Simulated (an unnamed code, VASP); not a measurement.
# Sc3VN in two plane-wave programs, part 2 of 2

Aim: how closely do two programs agree when they are given the same cell, functional and k mesh? The cell is taken from a series of runs on this material, whose earlier steps may have relaxed, scaled, displaced or heated it; both programs get it as it stands.

VASP 6.6.1 and the unnamed code.

So far: The structure; VASP: relaxation of cell and atoms, PBEsol.

## Step 3: unnamed code: relaxation of cell and atoms, PBEsol

Level of this step: the unnamed code beside VASP: Kohn-Sham DFT, plane waves, PBEsol (unnamed code).

The unnamed code runs on its PAW soft_1 files.

The same cell, functional, mesh and smearing now go to the unnamed code, which takes its cutoff from its data sets.

Input file input.yaml:

```yaml
crystal:
  lattice:
    - [4.337, 0.0, 0.0]
    - [0.0, 4.337, 0.0]
    - [0.0, 0.0, 4.337]
  atoms:
    - { symbol: V, position: [0.0, 0.0, 0.0], spin: 2.0 }
    - { symbol: Sc, position: [0.5, 0.5, 0.0] }
    - { symbol: Sc, position: [0.5, 0.0, 0.5] }
    - { symbol: Sc, position: [0.0, 0.5, 0.5] }
    - { symbol: "N", position: [0.5, 0.5, 0.5] }
magnetization:
  spin_polarized: true
kpoints:
  mp_grid: { grid: [6, 6, 6] }
scf:
  occupations: { method: fermi_dirac, width: 0.05 }
hamiltonian:
  xc: pbesol
  pseudopotentials: { kind: paw, paw: { folder: soft_1 }, xc_functional: pbe }
relax:
  f_tol: 0.015
  max_steps: 70
  cell: {}
output:
  forces: true
  stress: true
```

On the command line:

```console
> dft run input.yaml --threads 4 --pin off --max-ram 8192MiB --backend cpu --events-out ev --progress --plain --runs-dir out
```

Numbers of over 12 decimals in the logs are rounded to 6 here.

Log:

```text
Engine: dft, aarch64-unknown-linux-gnu
Pseudopotentials: kind: paw
Pseudopotential: V, paw, valence charge 13, recommended cutoff 420 eV (normal), soft_1/V.paw
Pseudopotential: Sc, paw, valence charge 11, recommended cutoff 420 eV (normal), soft_1/Sc.paw
Pseudopotential: N, paw, valence charge 5, recommended cutoff 420 eV (normal), soft_1/N.paw
Functional definition: PBEsol
  exchange = pbesol_x
  correlation = pbesol_c
Crystal: 5 atoms, lattice volume = 81.577 Å³
Basis set: ecut = 420 eV, 1575 PW (Γ), exchange–correlation on 60×60×60 points (8 copies of the dense FFT grid, shifted against one another)
Bands: 32, of which v1, the nominal top of the filled ones, is band 26 counted from 1 (25 counted from 0)
Symmetry: 48 space group operations
Space group: Pm-3m (ITA 221), of the structure as read, at distance tolerance 4.3e-5 Å
Magnetic group: BNS 221.92 (UNI 1594), of the structure as read, at distance tolerance 4.3e-5 Å
k-points: 20 of 216
Non-local potential: V, projectors of the file, l = 0: 3, l = 1: 2, l = 2: 3, l = 3: 1
Non-local potential: Sc, projectors of the file, l = 0: 3, l = 1: 2, l = 2: 3, l = 3: 1
Non-local potential: N, projectors of the file, l = 0: 2, l = 1: 2, l = 2: 1
PAW form: soft (Blöchl's): semilocal exchange-correlation on the pseudo side does not see the compensation charge
PAW frozen core: V, regenerated for the run's functional, and the local potential with it (the file was generated under x = pbe(κ = 0.804, μ = 0.219515), c = pbe(β = 0.066725))
PAW frozen core: Sc, regenerated for the run's functional, and the local potential with it (the file was generated under x = pbe(κ = 0.804, μ = 0.219515), c = pbe(β = 0.066725))
PAW frozen core: N, regenerated for the run's functional, and the local potential with it (the file was generated under x = pbe(κ = 0.804, μ = 0.219515), c = pbe(β = 0.066725))
PAW one-centre angular grid: V, 590 points (default); XC on 64 Gauss nodes
PAW one-centre angular grid: Sc, 590 points (default); XC on 64 Gauss nodes
PAW one-centre angular grid: N, 110 points (default); XC on 64 Gauss nodes
Initial density: superposition of atomic densities (chi_scale 0.1, normalization cell, long waves kept (reshape's long-wave potential 0.01 eV rms))
Starting moments: Σ|m| = 2 μB on 1 of 5 sites
Initial wavefunctions: pseudopotential atomic-orbital guess
Functional: x = pbesol(κ = 0.804, μ = 0.123457), c = pbesol(β = 0.046)
iter 1 solved again at ethr=2.84e-3 eV; its pass at ethr=3.10e-3 eV (dr2=1.45e0 eV) is discarded
SCF iter   1: F=—  HF=-9601.013087 eV  |F-HF|=—  |Δ(HF+E_count)|=         —  Δρ=2.79e-2 (↑2.79e-2 ↓1.40e-2)  dr2=1.45e0  dr2_m=7.76e-2  M=2.311 μB ∫|m|=2.331 μB  β_m=0.30  ethr=2.84e-3  ⟨swp⟩=1.0  Hψ=5682  notcnv=0
Mixer restart at iter 1: flushing history
preconditioner: auto → Kerker (q_TF=auto, 2.523 Å⁻¹)  [metal: Δε(μ)=0.049 eV  Ē_g=4.916 eV  σ=0.050 eV  W_gap=0.24  n_scr=26 (ndim 8)  ℏωp=17.9 eV  f_vac=0.000  D(μ)=4.27/eV (n_scr^D=32)]
spin=Collinear: Kerker preconditioning applied to the charge; magnetization (m = ρ↑ − ρ↓) channel mixes plain (no charge-response kernel on spin).
SCF iter   2: F=—  HF=-9600.553052 eV  |F-HF|=—  |Δ(HF+E_count)|=   4.60e-1  Δρ=1.39e-2 (↑1.39e-2 ↓9.61e-3)  dr2=2.61e-1  dr2_m=3.03e-2  M=2.376 μB ∫|m|=2.399 μB  β_m=0.39  ethr=2.84e-3  ⟨swp⟩=2.1  Hψ=1761  notcnv=0
SCF iter   3: F=—  HF=-9600.561643 eV  |F-HF|=—  |Δ(HF+E_count)|=         —  Δρ=1.39e-2 (↑1.39e-2 ↓7.03e-3)  dr2=1.73e-1  dr2_m=4.91e-2  M=2.566 μB ∫|m|=2.637 μB  β_m=0.39  ethr=5.12e-4  ⟨swp⟩=2.2  Hψ=1927  notcnv=0  defer=8
Mixer restart at iter 3: flushing history
SCF iter   4: F=—  HF=-9600.681851 eV  |F-HF|=—  |Δ(HF+E_count)|=   1.20e-1  Δρ=8.89e-3 (↑8.89e-3 ↓4.60e-3)  dr2=1.01e-1  dr2_m=1.81e-2  M=2.582 μB ∫|m|=2.669 μB  β_m=0.69  ethr=3.39e-4  ⟨swp⟩=2.3  Hψ=1764  notcnv=0  defer=8
SCF iter   5: F=—  HF=-9600.769627 eV  |F-HF|=—  |Δ(HF+E_count)|=   8.78e-2  Δρ=2.04e-3 (↑2.04e-3 ↓1.05e-3)  dr2=1.40e-2  dr2_m=6.29e-4  M=2.647 μB ∫|m|=2.776 μB  β_m=0.85  ethr=1.99e-4  ⟨swp⟩=2.8  Hψ=1936  notcnv=0  defer=8
SCF iter   6: F=—  HF=-9600.760593 eV  |F-HF|=—  |Δ(HF+E_count)|=   9.03e-3  Δρ=3.44e-3 (↑3.44e-3 ↓7.63e-4)  dr2=1.69e-2  dr2_m=1.54e-3  M=2.658 μB ∫|m|=2.788 μB  β_m=0.75  ethr=2.74e-5  ⟨swp⟩=2.1  Hψ=1974  notcnv=0  defer=8
SCF iter   7: F=—  HF=-9600.767301 eV  |F-HF|=—  |Δ(HF+E_count)|=   6.71e-3  Δρ=1.01e-3 (↑1.01e-3 ↓2.13e-4)  dr2=1.43e-3  dr2_m=1.50e-4  M=2.673 μB ∫|m|=2.798 μB  β_m=0.87  ethr=2.74e-5  ⟨swp⟩=2.0  Hψ=1808  notcnv=0  defer=8
SCF iter   8: F=—  HF=-9600.767939 eV  |F-HF|=—  |Δ(HF+E_count)|=   6.38e-4  Δρ=4.67e-4 (↑4.67e-4 ↓1.35e-4)  dr2=3.51e-4  dr2_m=2.77e-5  M=2.684 μB ∫|m|=2.803 μB  β_m=0.94  ethr=2.80e-6  ⟨swp⟩=2.0  Hψ=1496  notcnv=0  defer=8
[...]
SCF 2 converged in 11 iterations: F = -9600.808262 eV  dr2 = 1.66e-7
relax step   2: F+E_penalty+E_count = -9600.80826152 eV  Δ(F+E_penalty+E_count) = -4.020e-2 eV  max|allowed force component| = 1.430e-29 eV/Å  Δτ_max = 0.0000 Å  P = -0.742 GPa  Ω = 85.420 Å³  energy of the carried Pulay correction = -1.773e-3 eV  (11 SCF iters, dr2 threshold 5.00e-7 eV, accepted)
[...]
relax step   3: F+E_penalty+E_count = -9600.80992149 eV  Δ(F+E_penalty+E_count) = -1.660e-3 eV  max|allowed force component| = 6.311e-30 eV/Å  Δτ_max = 0.0000 Å  P = -0.035 GPa  Ω = 84.845 Å³  energy of the carried Pulay correction = -1.513e-3 eV  (8 SCF iters, dr2 threshold 5.00e-7 eV, accepted)
[...]
relax step   4: F+E_penalty+E_count = -9600.81170045 eV  Δ(F+E_penalty+E_count) = -1.779e-3 eV  max|allowed force component| = 4.944e-30 eV/Å  Δτ_max = 0.0000 Å  P = -0.002 GPa  Ω = 84.845 Å³  stress off target by 1.79e-3 GPa  SCF on the basis re-selected at this cell (its energy is not comparable with the rows above)  (11 SCF iters)
basis re-selected at this cell: Δ(F+E_penalty+E_count) = -1.779e-3 eV, ΔP = +0.033 GPa vs the last step (what re-selecting the basis moved, of the pressure what is left beyond the Pulay correction that the steps carried, after the strain that the cell walked since its last selection, with what the two solves' SCF thresholds leave and, on support functions, any second-order correction that the steps lacked; it is no m [...]
SCF converged after 11 iterations
Magnetization: 2.9002 μB (26.9501 up, 24.0499 down)
Absolute magnetization: 3.0132 μB (∫|ρ↑−ρ↓|, with the PAW one-centre terms)
Spin contamination: 0.2113 ħ² per cell (⟨S²⟩ above its minimum at these occupations)
Per-site moments (μB) at R_I (Å): [(2.304638, 1.281696), (0.00950852, 0.906296), (0.00950852, 0.906296), (0.00950852, 0.906296), (0.028216, 0.906296)]
Free energy (F): -9600.811700 eV
Harris-Foulkes:  -9600.811700 eV  (|F-HF|=5.46e-12)
Internal energy: -9600.766421 eV  (E = F + TS)
E sigma→0 (E₀):  -9600.789061 eV
Entropy (-TS):   -0.045279 eV (-9.056 meV/atom)
Fermi energy:    11.458552 eV
--- Per-component energies (eV) ---
  E_band       = -620.667113
  E_kinetic    = 1047.813813
  E_local      = -3712.251032  (includes V_loc(G=0)·N_el)
  E_nonlocal   = 549.379250
  E_hartree    = 1389.385002
  E_xc         = -428.612960
  E_vxc        = -535.647666  (∫ρ·V_xc dr)
  E_paw        = -4123.055570  (= ΣΔE_a)
  E_vpaw       = -748.733431  (= ΣTr[D̂ρ^β])
  E_aug_tail   = 0.002025  (compensation charges beyond the density's cutoff)
  E_ewald      = -4323.991803
  E_core_change = 0.564854  (= ΣΔE_core)
  E_smearing   = -0.045279  (= −TS)
  E_closure    = -0.000000  (closes the sum)
  Σ components = -9600.811700   (vs F -9600.811700, Δ=0.00e0)
--- Forces (eV/Å), atoms counted from 1 ---
  atom   1  V      0.00000000    -0.00000000    -0.00000000
  atom   2  Sc    -0.00000000    -0.00000000    -0.00000000
  atom   3  Sc     0.00000000     0.00000000    -0.00000000
  atom   4  Sc     0.00000000     0.00000000    -0.00000000
  atom   5  N     -0.00000000     0.00000000     0.00000000
  max |Σ_I F_I| component: 1.21e-29 eV/Å
--- Stress (GPa, compression-positive) ---
       -0.001795       0.000000      -0.000000
       -0.000000      -0.001795      -0.000000
       -0.000000      -0.000000      -0.001795
  P = ⅓ Tr σ = -0.0018 GPa (-0.018 kbar)
--- Relaxed structure (3 steps of the walk, 3 accepted, 1 SCFs on fresh bases) ---
  F+E_penalty+E_count = -9600.81170045 eV   max|allowed force component| = 4.944e-30 eV/Å   (the final SCF, on the basis selected at the relaxed cell)
  cell:  # Å, volume = 84.8454 Å³
    - [4.394162, 0, 0]
    - [0, 4.394162, 0.0]
    - [0, 0.0, 4.394162]
  atoms:
    - { symbol: V, position: [0, 0, 0] }
    - { symbol: Sc, position: [0.5, 0.5, 0] }
    - { symbol: Sc, position: [0.5, 0, 0.5] }
    - { symbol: Sc, position: [0, 0.5, 0.5] }
    - { symbol: N, position: [0.5, 0.5, 0.5] }
```

Elapsed: 10 s, on 4 threads of Arm Neoverse V1, shared host; peak memory 0.47 GiB.

The column dr2 measures how far the density is from self-consistency, as an energy; F and HF (Harris–Foulkes) agree once it is small.

## Step 4: Differences

Known differences besides the potentials themselves: the cutoff is 420 eV in the unnamed code and 600 eV in VASP; the unnamed code makes its cores anew for this functional, VASP keeps those of its PBE data sets; the unnamed code adds a Pulay correction to the stress that steers its cell, VASP none; site moments are counted in spheres of each program's own size. Total energies have different zeros and are not compared.

Compared:

```
                                         quantity  unnamed  VASP  difference
                                      volume (Å³)   84.85  85.12     -0.33 %
edge a after relaxation, in the typed setting (Å)   4.394  4.399     -0.11 %
                                total moment (μB)    2.90   2.92       -0.02
                                moment on V1 (μB)    2.31   2.18       +0.13
```

## Step 5: Outcome

| Property | Result |
| --- | --- |
| difference in volume (relaxation of cell and atoms, PBEsol) | -0.33 % |

What this shows: The difference in volume is -0.33 % (relaxation of cell and atoms, PBEsol), within the 1.2 % picked in this series as the mark of a large difference, as far as the stopping tolerances let one tell. Such differences can come from data sets, numerical settings and the points named under the comparisons, not from the functional's error against experiment.

[Lines on the potential files, build, host, timing and source positions are cut from VASP's logs without a mark.]

[Logs are printed without paths, hosts, clocks, repeated set-up lines and the standing remarks that a program may print on its own settings, such as how far it seeks lower states.]

[Hosts, paths, dates, database ids (printed as entryN), source tags and the programs' standing remarks are cut or masked in the printed files.]

[VASP runs that did not converge can be left out without a line of their own.]
